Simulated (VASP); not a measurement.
A cell of SrTe (rock salt) near equilibrium:

```xyz
2
Lattice="0.0000 3.3618 3.3618 3.3618 0.0000 3.3618 3.3618 3.3618 0.0000" Properties=species:S:1:pos:R:3 pbc="T T T"
Sr     0.0000     0.0000     0.0000
Te     3.3618     3.3618     3.3618
```

All values below come from PBE GGA, VASP's PBE PAW potentials (set 64) (plane waves; VASP 6.6.1).

Unless said otherwise, spin-orbit coupling is left out, though it shifts the bands of the heavy elements here.

```
run               ΔE (meV/atom)    σxx    σyy   σzz  largest shear component, with its sign (GPa)  largest force (eV/Å)  gap (eV)
----------------  -------------  -----  -----  ----  --------------------------------------------  --------------------  --------
as it is                    0.0   0.01   0.01  0.01                                          0.00                 0.000      1.77
after one change           24.7  -0.09  -0.09  1.39                                          0.00                 0.522      1.82
```
Stress is in GPa, positive when the cell is compressed; gaps are those on the k-mesh, and 0.00 means metallic.

Task: Name the change that produced these shifts.
A) shear strain γ_xz = -0.5 %
B) shear strain γ_xz = -3.0 %
C) shear strain γ_xy = +0.5 %
D) atom 2 (Te) moved by -0.200 Å along z

Result: D, atom 2 (Te) moved by -0.200 Å along z

The compound is SrTe in the rock salt structure.
